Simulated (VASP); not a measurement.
Computed with PBEsol GGA, VASP's PBE PAW potentials (set 64) (plane waves; VASP 6.6.1).

VASP input:

### INCAR
```
SYSTEM = GaSb
PREC = Accurate
ENCUT = 400
EDIFF = 1E-8
NELM = 100
ALGO = Normal
LREAL = .FALSE.
LASPH = .TRUE.
ISMEAR = 0
SIGMA = 0.01
GGA = PS
LMAXMIX = 4
LWAVE = .FALSE.
LCHARG = .FALSE.
IBRION = 8
NSW = 1
LEPSILON = .TRUE.
```

### POSCAR
```
GaSb
1
    0.0000000000     2.9598947026     2.9598947026
    2.9598947026     0.0000000000     2.9598947026
    2.9598947026     2.9598947026     0.0000000000
Ga Sb
1 1
Direct
  0.0000000000   0.0000000000   0.0000000000
  0.2500000000   0.2500000000   0.2500000000
```

File KPOINTS:
```
Automatic mesh
0
Gamma
17 17 17
0 0 0
```

POTCAR, in this order: Ga_d Sb (PBE.64 set). Program: vasp_std.

What VASP printed:

OUTCAR:
```


 HEAD OF MICROSCOPIC STATIC DIELECTRIC TENSOR (INDEPENDENT PARTICLE, excluding Hartree and local field effects)
 ------------------------------------------------------
          16.811978     0.000000    -0.000000
           0.000000    16.811978     0.000000
           0.000000     0.000000    16.811978
 ------------------------------------------------------

 MACROSCOPIC STATIC DIELECTRIC TENSOR (including local field effects in DFT)
 ------------------------------------------------------
          16.159113    -0.000000    -0.000000
           0.000000    16.159113     0.000000
          -0.000000     0.000000    16.159113
 ------------------------------------------------------

 PIEZOELECTRIC TENSOR (including local field effects)  for field in x, y, z        (e  Angst)
          XX          YY          ZZ          XY          YZ          ZX
  --------------------------------------------------------------------------------
  x     0.00000     0.00000     0.00000     0.00000    -1.67035     0.00000
  y     0.00000    -0.00000     0.00000     0.00000     0.00000    -1.67035
  z     0.00000     0.00000     0.00000    -1.67035     0.00000     0.00000

 PIEZOELECTRIC TENSOR (including local field effects)  for field in x, y, z        (C/m^2)
          XX          YY          ZZ          XY          YZ          ZX
  --------------------------------------------------------------------------------
  x     0.00000     0.00000     0.00000     0.00000    -0.51601     0.00000
  y     0.00000    -0.00000     0.00000     0.00000     0.00000    -0.51601
  z     0.00000     0.00000     0.00000    -0.51601     0.00000     0.00000

 BORN EFFECTIVE CHARGES (including local field effects) (in |e|, cummulative output)
 ---------------------------------------------------------------------------------
 ion    1
    1     1.42524    -0.00000    -0.00000
    2    -0.00000     1.42524    -0.00000
    3     0.00000     0.00000     1.42524
 ion    2
    1    -1.42524     0.00000     0.00000
    2     0.00000    -1.42524     0.00000
    3    -0.00000    -0.00000    -1.42524

   1 f  =    7.452237 THz    46.823787 2PiTHz  248.579873 cm-1    30.819962 meV

   2 f  =    7.452237 THz    46.823787 2PiTHz  248.579873 cm-1    30.819962 meV

   3 f  =    7.452237 THz    46.823787 2PiTHz  248.579873 cm-1    30.819962 meV

   4 f/i=    0.012275 THz     0.077125 2PiTHz    0.409447 cm-1     0.050765 meV

   5 f/i=    0.012275 THz     0.077125 2PiTHz    0.409447 cm-1     0.050765 meV

   6 f/i=    0.012275 THz     0.077125 2PiTHz    0.409447 cm-1     0.050765 meV

 MACROSCOPIC STATIC DIELECTRIC TENSOR IONIC CONTRIBUTION
 ------------------------------------------------------
           0.702861    -0.000000    -0.000000
          -0.000000     0.702861     0.000000
          -0.000000     0.000000     0.702861
 ------------------------------------------------------

 ELASTIC MODULI CONTR FROM IONIC RELAXATION (kBar)
 Direction    XX          YY          ZZ          XY          YZ          ZX
 --------------------------------------------------------------------------------
 XX          -0.0000      0.0000      0.0000     -0.0000      0.0000     -0.0000
 YY           0.0000     -0.0000     -0.0000     -0.0000     -0.0000      0.0000
 ZZ           0.0000     -0.0000     -0.0000      0.0000     -0.0000     -0.0000
 XY          -0.0000     -0.0000      0.0000   -334.2255     -0.0000     -0.0000
 YZ           0.0000     -0.0000     -0.0000     -0.0000   -334.2255     -0.0000
 ZX          -0.0000      0.0000     -0.0000     -0.0000     -0.0000   -334.2255
 --------------------------------------------------------------------------------

 PIEZOELECTRIC TENSOR IONIC CONTR  for field in x, y, z        (C/m^2)
          XX          YY          ZZ          XY          YZ          ZX
  --------------------------------------------------------------------------------
  x    -0.00000     0.00000     0.00000    -0.00000     0.45606     0.00000
  y     0.00000    -0.00000     0.00000    -0.00000     0.00000     0.45606
  z     0.00000     0.00000    -0.00000     0.45606     0.00000     0.00000
```
(Selected blocks of OUTCAR.)

The dielectric response may not be converged in the k-mesh; for small gaps it tends to come out too large.

The compound is GaSb in the zinc blende structure. This cell is one point of a volume scan, at 0.91 of the reference volume.
